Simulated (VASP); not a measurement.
Calculation: rev-vdW-DF2, VASP's PBE PAW potentials (set 64) (plane waves; VASP 6.6.1).

The input files of a VASP run:

**POSCAR**
```
HfN
1
   -0.0000000000     2.2579180586     2.2579180586
    2.2579180586     0.0000000000     2.2579180586
    2.2579180586     2.2579180586    -0.0000000000
Hf N
1 1
Direct
  0.0000000000   0.0000000000   0.0000000000
  0.5000000000   0.5000000000   0.5000000000
```

### INCAR
```
# general
SYSTEM   = HfN
PREC     = Accurate
ENCUT    = 520
LREAL    = .FALSE.
LASPH    = .TRUE.
ICHARG   = 11

# electronic loop
EDIFF    = 1E-7
NELM     = 100
ALGO     = Normal
LMAXMIX  = 6

# smearing
ISMEAR   = 0
SIGMA    = 0.05

# functional
GGA      = MK
LUSE_VDW = .TRUE.
AGGAC    = 0.0
PARAM1   = 0.1234568
PARAM2   = 0.7114
ZAB_VDW  = -1.8867

# output
LWAVE    = .FALSE.
LCHARG   = .FALSE.
LORBIT   = 11
```

### KPOINTS
```
k-points along high-symmetry lines
15
Line-mode
Reciprocal
  0.000000   0.000000   0.000000 ! GAMMA
  0.500000   0.000000   0.500000 ! X

  0.500000   0.000000   0.500000 ! X
  0.625000   0.250000   0.625000 ! U

  0.375000   0.375000   0.750000 ! K
  0.000000   0.000000   0.000000 ! GAMMA

  0.000000   0.000000   0.000000 ! GAMMA
  0.500000   0.500000   0.500000 ! L

  0.500000   0.500000   0.500000 ! L
  0.500000   0.250000   0.750000 ! W

  0.500000   0.250000   0.750000 ! W
  0.500000   0.000000   0.500000 ! X
```

POTCAR, in this order: Hf_pv N (PBE.64 set). Program: vasp_std. Read from the step before: CHGCAR.

Output of the run:

OSZICAR:
```
       N       E                     dE             d eps       ncg     rms          rms(c)
DAV:   1     0.404680584234E+02    0.40468E+02   -0.82763E+03  1988   0.128E+03
DAV:   2    -0.141035175554E+02   -0.54572E+02   -0.50531E+02  2514   0.246E+02
DAV:   3    -0.165688118197E+02   -0.24653E+01   -0.23998E+01  2622   0.401E+01
DAV:   4    -0.166016212029E+02   -0.32809E-01   -0.32217E-01  2532   0.418E+00
DAV:   5    -0.166024523768E+02   -0.83117E-03   -0.82849E-03  2576   0.439E-01
DAV:   6    -0.166024751758E+02   -0.22799E-04   -0.22797E-04  2640   0.552E-02
DAV:   7    -0.166024755630E+02   -0.38714E-06   -0.38746E-06  2512   0.691E-03
DAV:   8    -0.166024755735E+02   -0.10531E-07   -0.10744E-07  1893   0.103E-03
   1 F= -.16602476E+02 E0= -.16600767E+02  d E =-.341617E-02
```

### OUTCAR
```
 val. band max:        7.8525866344   @ k =   0.0357   0.0000   0.0357

 cond. band min:       7.9230894158   @ k =   0.0000   0.0000   0.0000



 k-point     1 :       0.0000    0.0000    0.0000
  band No.  band energies     occupation
      1     -22.8781      2.00000
      2     -22.8781      2.00000
      3     -22.8781      2.00000
      4      -9.1554      2.00000
      5       5.2702      2.00000
      6       5.2702      2.00000
      7       5.2702      2.00000
      8       7.9231      0.80086
      9       7.9231      0.80086
     10       7.9231      0.80086
     11      10.1687      0.00000

 k-point     2 :       0.0357    0.0000    0.0357
  band No.  band energies     occupation
      1     -22.8909      2.00000
      2     -22.8820      2.00000
      3     -22.8820      2.00000
      4      -9.1158      2.00000
      5       5.0000      2.00000
      6       5.2102      2.00000
      7       5.2102      2.00000
      8       7.8526      1.91847
      9       8.0488      0.00014
     10       8.0488      0.00014
     11      10.2186      0.00000

 k-point     3 :       0.0714    0.0000    0.0714
  band No.  band energies     occupation
      1     -22.9283      2.00000
      2     -22.8936      2.00000
      3     -22.8936      2.00000
      4      -9.0011      2.00000
      5       4.3596      2.00000
      6       5.0622      2.00000
      7       5.0622      2.00000
      8       7.6533      2.00000
      9       8.3917      0.00000
     10       8.3917      0.00000
     11      10.3072      0.00000

 k-point     4 :       0.1071    0.0000    0.1071
  band No.  band energies     occupation
      1     -22.9867      2.00000
      2     -22.9122      2.00000
      3     -22.9122      2.00000
      4      -8.8238      2.00000
      5       3.6006      2.00000
      6       4.8841      2.00000
      7       4.8841      2.00000
      8       7.3558      2.00000
      9       8.8870      0.00000
     10       8.8870      0.00000
...
```

The density is held fixed in this step, so its total energy and stress have no physical meaning. Unless said otherwise, spin-orbit coupling is left out, though it shifts the bands of the heavy elements here.

The compound is HfN in the rock salt structure. It was relaxed first. The electron count is odd and the run is not spin-polarised, which forces a metal. The printed valence and conduction band edges therefore don't mark a gap. They and the occupations come from filling the k-points of the path alone, which doesn't give the true Fermi level; that takes a uniform mesh.
